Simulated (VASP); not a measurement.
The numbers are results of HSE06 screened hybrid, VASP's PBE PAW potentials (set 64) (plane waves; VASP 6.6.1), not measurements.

VASP input:

**INCAR**
```
# general
SYSTEM    =  Al35ScN36
PREC      =  Normal
ENCUT     =  400
LREAL     =  Auto
LASPH     =  .True.
ISYM      =  0
NELECT    =  295.0

# electronic loop
EDIFF     =  1E-5
NELM      =  50
NELMIN    =  4
ALGO      =  Normal
LMAXMIX   =  4

# smearing
ISMEAR    =  0
SIGMA     =  0.05

# functional
GGA       =  PE
LHFCALC   =  .True.
AEXX      =  0.25
HFSCREEN  =  0.2
PRECFOCK  =  Fast

# spin
ISPIN     =  2
MAGMOM    =  72*0.0139
NUPDOWN   =  1

# ions
ISIF      =  0

# output
LWAVE     =  .False.
LCHARG    =  .False.
LORBIT    =  10
```

**KPOINTS**
```
Automatic mesh
0
Gamma
1 1 1
0 0 0
```

File POSCAR:
```
Al35ScN36
9.3865350
  0.5000000167  -0.8660254309   0.0000000000
  0.5000000167   0.8660254309   0.0000000000
  0.0000000000   0.0000000000   1.0674016147
Al N Sc
35 36 1
Cartesian
  0.1663448828  -0.0963978013   0.2659585302
  0.1653703693   0.0957524833   1.0665558290
  0.1663386798  -0.0962957112   0.7994552444
  0.1635818438   0.0969355524   0.5332481343
  0.3296343394   0.1943955478   0.2626946675
  0.3329770419   0.3861126128   1.0665839014
  0.3321713256   0.1929428922   0.8040518415
  0.3309435926   0.3867630445   0.5331323973
  0.4998274827   0.4811996913   0.2659361283
  0.4998737526   0.6734880304   1.0665836692
  0.4996923142   0.4809648907   0.7994275269
  0.4996544169   0.6735064665   0.5327056489
  0.3329435179  -0.3848601501   0.2664197761
  0.3322093188  -0.1932627641   1.0664531208
  0.3333138934  -0.3852092730   0.7997778654
  0.3323659883  -0.1951121564   0.5333336536
  0.4996920727  -0.1001503042   0.2626537539
  0.4997194895   0.0962191768   0.0002830623
  0.4996926881  -0.0971351566   0.8041347714
  0.6697383764   0.1943181782   0.2626991364
  0.6666767934   0.3859642096   1.0665329862
  0.6671378670   0.1927140580   0.8040649857
  0.6682553657   0.3867658831   0.5333326085
  0.4997738292  -0.6737640606   0.2664472490
  0.4999062242  -0.4811660538   1.0667609216
  0.4995931649  -0.6733203763   0.7996448514
  0.4996309482  -0.4811602405   0.5321526674
  0.6665958210  -0.3847610878   0.2663989900
  0.6674401412  -0.1931588365   1.0665750877
  0.6660192253  -0.3850145490   0.7996689708
  0.6669853653  -0.1951198562   0.5332757904
  0.8331745434  -0.0962928301   0.2660231374
  0.8342903359   0.0957514682   1.0666065354
  0.8331351559  -0.0963629440   0.7996012509
  0.8355012882   0.0969291491   0.5332585962
  0.1667272083  -0.0960561337   0.4718333688
  0.1649818052   0.0952192174   0.2029664287
  0.1662090472  -0.0964051030   1.0042549324
  0.1665727898   0.0963591522   0.7386322651
  0.3193175717   0.2002079305   0.4648862528
  0.3332039217   0.3865799825   0.2030037610
  0.3321430053   0.1930427793   1.0086618020
  0.3329122826   0.3846179696   0.7385669147
  0.4996439086   0.4806310544   0.4717855926
  0.4997385546   0.6735424680   0.2045758481
  0.4998522753   0.4813390621   1.0042608688
  0.4997729980   0.6734188665   0.7375959631
  0.3331011269  -0.3849555000   0.4712700235
  0.3315641263  -0.1932986030   0.2028523536
  0.3335264654  -0.3852108319   1.0043745044
  0.3333619256  -0.1924223972   0.7387476275
  0.4996585789  -0.1118320207   0.4648918560
  0.4996992400   0.0961842975   0.2090267348
  0.4997929648  -0.0973147612   1.0087334341
  0.4995604663   0.0961951772   0.7518502503
  0.6796978342   0.2002054132   0.4650028104
  0.6663841625   0.3864400899   0.2029652860
  0.6674072362   0.1928698597   1.0086729949
  0.6664375742   0.3844393645   0.7387011140
  0.4995522225  -0.6734465084   0.4712240264
  0.4998008363  -0.4811448539   0.2046946490
  0.4998314778  -0.6732182512   1.0043100087
  0.4996735059  -0.4811680148   0.7373889058
  0.6661443106  -0.3849723988   0.4711970222
  0.6679376053  -0.1931511694   0.2029554568
  0.6661733384  -0.3850655119   1.0043665216
  0.6660633525  -0.1922781998   0.7386976389
  0.8326168485  -0.0960657764   0.4718276210
  0.8344720110   0.0953115377   0.2030026206
  0.8335104755  -0.0964182554   1.0043855695
  0.8327574022   0.0962389011   0.7386609312
  0.4994937931   0.0962453223   0.5269462512
```

POTCAR, in this order: Al N Sc_sv (PBE.64 set). Program: vasp_gam. Read from the step before: WAVECAR.

Output

**OSZICAR**
```
       N       E                     dE             d eps       ncg     rms          rms(c)
DAV:   1    -0.635294250708E+03   -0.63529E+03   -0.17886E+01  1126   0.998E+00    0.481E+01
DAV:   2    -0.635382063329E+03   -0.87813E-01   -0.41412E-01  1040   0.191E+00    0.328E+01
DAV:   3    -0.635364974016E+03    0.17089E-01   -0.53496E-02  1296   0.901E-01    0.218E+01
DAV:   4    -0.635357951396E+03    0.70226E-02   -0.45784E-03  1152   0.215E-01    0.129E+01
DAV:   5    -0.635355593990E+03    0.23574E-02   -0.19952E-03   872   0.114E-01    0.755E+00
DAV:   6    -0.635354835968E+03    0.75802E-03   -0.38511E-04  1160   0.617E-02    0.436E+00
DAV:   7    -0.635354562032E+03    0.27394E-03   -0.14576E-04   872   0.351E-02    0.252E+00
DAV:   8    -0.635354487754E+03    0.74278E-04   -0.62663E-05   952   0.229E-02    0.145E+00
DAV:   9    -0.635354463900E+03    0.23854E-04   -0.98536E-06   424   0.108E-02    0.848E-01
DAV:  10    -0.635354459189E+03    0.47116E-05   -0.71292E-06   424   0.103E-02
   1 F= -.63535446E+03 E0= -.63535446E+03  d E =-.878848E-16  mag=     1.0000
```

File OUTCAR:
```
------------------------ aborting loop because EDIFF is reached ----------------------------------------
  volume of cell :      764.49
      direct lattice vectors                 reciprocal lattice vectors
     4.693267657 -8.128978018  0.000000000     0.106535582 -0.061508347  0.000000000
     4.693267657  8.128978018  0.000000000     0.106535582  0.061508347  0.000000000
     0.000000000  0.000000000 10.019202615     0.000000000  0.000000000  0.099808342
  FREE ENERGIE OF THE ION-ELECTRON SYSTEM (eV)
  ---------------------------------------------------
  free  energy   TOTEN  =      -635.3544591887 eV

  energy  without entropy=     -635.3544591887  energy(sigma->0) =     -635.35445919

  exchange ACFDT corr.  =         0.00000000  see jH, gK, PRB 81, 115126

 total charge

# of ion       s       p       d       tot
------------------------------------------
    1        0.410   0.445   0.000   0.855
    2        0.412   0.449   0.000   0.861
    3        0.410   0.446   0.000   0.856
    4        0.414   0.455   0.000   0.869
    5        0.410   0.449   0.000   0.859
    6        0.412   0.449   0.000   0.861
    7        0.410   0.448   0.000   0.858
    8        0.414   0.455   0.000   0.869
    9        0.410   0.445   0.000   0.855
   10        0.410   0.445   0.000   0.855
   11        0.410   0.445   0.000   0.856
   12        0.411   0.444   0.000   0.855
   13        0.410   0.445   0.000   0.855
   14        0.412   0.449   0.000   0.861
   15        0.411   0.446   0.000   0.857
   16        0.414   0.455   0.000   0.869
   17        0.410   0.449   0.000   0.859
   18        0.407   0.436   0.000   0.843
   19        0.411   0.448   0.000   0.858
   20        0.410   0.449   0.000   0.859
   21        0.412   0.449   0.000   0.861
   22        0.410   0.448   0.000   0.858
   23        0.414   0.455   0.000   0.869
   24        0.411   0.445   0.000   0.856
   25        0.410   0.445   0.000   0.855
   26        0.411   0.446   0.000   0.857
   27        0.410   0.445   0.000   0.855
   28        0.411   0.445   0.000   0.856
   29        0.412   0.449   0.000   0.861
   30        0.411   0.446   0.000   0.856
   31        0.414   0.455   0.000   0.869
   32        0.410   0.445   0.000   0.855
   33        0.412   0.449   0.000   0.861
   34        0.410   0.445   0.000   0.856
   35        0.414   0.455   0.000   0.869
   36        1.230   2.580   0.000   3.810
   37        1.231   2.593   0.000   3.824
   38        1.230   2.588   0.000   3.818
   39        1.230   2.584   0.000   3.813
   40        1.244   2.589   0.000   3.833
   41        1.231   2.594   0.000   3.824
   42        1.230   2.590   0.000   3.820
   43        1.230   2.584   0.000   3.814
   44        1.230   2.580   0.000   3.810
   45        1.230   2.587   0.000   3.817
   46        1.230   2.588   0.000   3.818
   47        1.230   2.586   0.000   3.816
   48        1.233   2.596   0.000   3.830
   49        1.231   2.594   0.000   3.824
   50        1.230   2.590   0.000   3.820
   51        1.230   2.584   0.000   3.813
   52        1.244   2.589   0.000   3.832
   53        1.228   2.566   0.000   3.795
   54        1.230   2.590   0.000   3.821
   55        1.236   2.581   0.000   3.817
   56        1.244   2.589   0.000   3.832
   57        1.231   2.594   0.000   3.824
   58        1.230   2.590   0.000   3.820
   59        1.230   2.584   0.000   3.814
   60        1.233   2.597   0.000   3.830
   61        1.230   2.584   0.000   3.814
   62        1.230   2.590   0.000   3.820
   63        1.230   2.587   0.000   3.817
   64        1.233   2.597   0.000   3.830
   65        1.231   2.594   0.000   3.824
   66        1.230   2.590   0.000   3.820
   67        1.230   2.584   0.000   3.814
   68        1.230   2.580   0.000   3.810
   69        1.231   2.594   0.000   3.824
   70        1.230   2.588   0.000   3.818
   71        1.230   2.584   0.000   3.814
   72        2.275   6.285   1.228   9.788
--------------------------------------------------
tot         61.005 115.113   1.228 177.346

 magnetization (x)

# of ion       s       p       d       tot
------------------------------------------
    1       -0.001  -0.001   0.000  -0.002
    2       -0.001  -0.001   0.000  -0.002
    3       -0.001  -0.001   0.000  -0.002
    4       -0.001  -0.001   0.000  -0.002
    5       -0.001  -0.001   0.000  -0.002
    6       -0.001  -0.001   0.000  -0.002
    7       -0.001  -0.001   0.000  -0.001
    8       -0.001  -0.001   0.000  -0.002
    9       -0.001  -0.001   0.000  -0.002
   10       -0.001  -0.001   0.000  -0.002
   11       -0.001  -0.001   0.000  -0.002
   12       -0.001  -0.001   0.000  -0.002
   13       -0.001  -0.001   0.000  -0.002
...
```
(Selected blocks of OUTCAR.)

The cell is charged, with a uniform compensating background. The supercell is sampled at Γ alone, which is coarse: total energies, pressure and levels can be off, energies of defects by several tenths of an eV.

The cell is a supercell with a defect, built from AlN (wurtzite): Sc_Al, charge +1. The missing electron leaves a hole spread over the nitrogen atoms of the whole cell, with almost no spin on Sc: it is a hole in the host's valence band, not a level bound to the defect. The cell's shape comes from a PBE relaxation.
